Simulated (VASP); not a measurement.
Calculation: PBE GGA, VASP's PBE PAW potentials (set 64) (plane waves; VASP).

Input for VASP

### INCAR
```
SYSTEM = YN(110) slab
PREC = Normal; ENCUT = 450; LREAL = Auto
LASPH = T
EDIFF = 1E-6; NELM = 100; NELMIN = 4
ALGO = Normal; LMAXMIX = 4
ISMEAR = 0; SIGMA = 0.05
GGA = PE
LWAVE = F; LCHARG = F; LORBIT = 11
LVHAR = T
DIPOL = 0.5 0.5 0.5
LDIPOL = T; IDIPOL = 3
```

POSCAR:
```
YN(110) slab
1.0
  3.4683187865   0.0000000000   0.0000000000
  0.0000000000   4.9049435976   0.0000000000
  0.0000000000   0.0000000000  32.4182648269
Y N
10 10
Direct
  0.0000000000   0.0000000000   0.2621737996
  0.5000000000   0.5000000000   0.3093910012
  0.0000000000   0.0000000000   0.3672630025
  0.5000000000   0.5000000000   0.4186171659
  0.0000000000   0.0000000000   0.4739000831
  0.5000000000   0.5000000000   0.5260999169
  0.0000000000   0.0000000000   0.5813828341
  0.5000000000   0.5000000000   0.6327369975
  0.0000000000   0.0000000000   0.6906089988
  0.5000000000   0.5000000000   0.7378262004
  0.5000000000   0.0000000000   0.3076667230
  0.0000000000   0.5000000000   0.2645424982
  0.5000000000   0.0000000000   0.4175642473
  0.0000000000   0.5000000000   0.3684830921
  0.5000000000   0.0000000000   0.5252882025
  0.0000000000   0.5000000000   0.4747117975
  0.5000000000   0.0000000000   0.6315169079
  0.0000000000   0.5000000000   0.5824357527
  0.5000000000   0.0000000000   0.7354575018
  0.0000000000   0.5000000000   0.6923332770
```

### KPOINTS
```
kpoints
0
G
6 4 1
0 0 0
```

POTCAR, in this order: Y_sv N (PBE.64 set). Program: vasp_std. Read from the step before: WAVECAR.

What VASP printed:

File OSZICAR:
```
       N       E                     dE             d eps       ncg     rms          rms(c)
DAV:   1    -0.177769136612E+03   -0.17777E+03   -0.27682E-05  2624   0.211E-02    0.130E-02
DAV:   2    -0.177769132460E+03    0.41519E-05   -0.22251E-05  2432   0.171E-02    0.474E-03
DAV:   3    -0.177769132287E+03    0.17311E-06   -0.22688E-06  1848   0.484E-03    0.260E-03
DAV:   4    -0.177769132246E+03    0.41760E-07   -0.56789E-07  1472   0.237E-03
   1 F= -.17776913E+03 E0= -.17776913E+03  d E =-.199765E-10
```

OUTCAR:
```
------------------------ aborting loop because EDIFF is reached ----------------------------------------
  FORCE on cell =-STRESS in cart. coord.  units (eV):
  Direction    XX          YY          ZZ          XY          YZ          ZX
  --------------------------------------------------------------------------------------
  Total        6.2447988    -11.4737937     -2.2619437      0.0000000      0.0000000      0.0000000
  in kB       18.1420451    -33.3330328     -6.5712740      0.0000000      0.0000000      0.0000000
  external PRESSURE =      -7.2540872 kB  Pullay stress =       0.0000000 kB
  volume of cell :      551.50
      direct lattice vectors                 reciprocal lattice vectors
     3.468318786  0.000000000  0.000000000     0.288324131  0.000000000  0.000000000
     0.000000000  4.904943598  0.000000000     0.000000000  0.203875943  0.000000000
     0.000000000  0.000000000 32.418264827     0.000000000  0.000000000  0.030846808
 POSITION                                       TOTAL-FORCE (eV/Angst)
 -----------------------------------------------------------------------------------
      0.00000      0.00000      8.49922         0.000000      0.000000      0.004842
      1.73416      2.45247     10.02992         0.000000      0.000000      0.011777
      0.00000      0.00000     11.90603         0.000000      0.000000      0.018022
      1.73416      2.45247     13.57084         0.000000      0.000000     -0.003156
      0.00000      0.00000     15.36302         0.000000      0.000000      0.008703
      1.73416      2.45247     17.05525         0.000000      0.000000     -0.008703
      0.00000      0.00000     18.84742         0.000000      0.000000      0.003156
      1.73416      2.45247     20.51224         0.000000      0.000000     -0.018022
      0.00000      0.00000     22.38835         0.000000      0.000000     -0.011777
      1.73416      2.45247     23.91905         0.000000      0.000000     -0.004842
      1.73416      0.00000      9.97402         0.000000      0.000000      0.001196
      0.00000      2.45247      8.57601         0.000000      0.000000      0.029825
      1.73416      0.00000     13.53671         0.000000      0.000000     -0.009874
      0.00000      2.45247     11.94558         0.000000      0.000000      0.014924
      1.73416      0.00000     17.02893         0.000000      0.000000     -0.019615
      0.00000      2.45247     15.38933         0.000000      0.000000      0.019615
      1.73416      0.00000     20.47268         0.000000      0.000000     -0.014924
      0.00000      2.45247     18.88156         0.000000      0.000000      0.009874
      1.73416      0.00000     23.84226         0.000000      0.000000     -0.029825
      0.00000      2.45247     22.44424         0.000000      0.000000     -0.001196
 -----------------------------------------------------------------------------------
    total drift:                                0.000000      0.000000      0.000000
  FREE ENERGIE OF THE ION-ELECTRON SYSTEM (eV)
  ---------------------------------------------------
  free  energy   TOTEN  =      -177.7691322456 eV

  energy  without entropy=     -177.7691322456  energy(sigma->0) =     -177.76913225

 total charge

# of ion       s       p       d       f       tot
--------------------------------------------------
    1        2.208   6.374   1.128   0.079   9.789
    2        2.202   6.555   1.143   0.106  10.007
    3        2.191   6.498   1.041   0.087   9.818
    4        2.193   6.530   1.069   0.094   9.886
    5        2.191   6.519   1.048   0.090   9.848
    6        2.191   6.519   1.048   0.090   9.848
    7        2.193   6.530   1.069   0.094   9.886
    8        2.191   6.498   1.041   0.087   9.818
    9        2.202   6.555   1.143   0.106  10.007
   10        2.208   6.374   1.128   0.079   9.789
   11        1.253   2.408   0.000   0.000   3.661
   12        1.264   2.347   0.000   0.000   3.611
   13        1.250   2.398   0.000   0.000   3.648
   14        1.252   2.384   0.000   0.000   3.636
   15        1.250   2.392   0.000   0.000   3.642
   16        1.250   2.392   0.000   0.000   3.642
   17        1.252   2.384   0.000   0.000   3.636
   18        1.250   2.398   0.000   0.000   3.648
   19        1.264   2.347   0.000   0.000   3.611
   20        1.253   2.408   0.000   0.000   3.661
--------------------------------------------------
tot         34.509  88.810  10.860   0.913 135.091
```
(Selected blocks of OUTCAR.)

At this cut-off the stress carries a Pulay error, which pulls relaxed volumes low.

The cell is a thin slab with vacuum, built from YN (rock salt): (110) face.
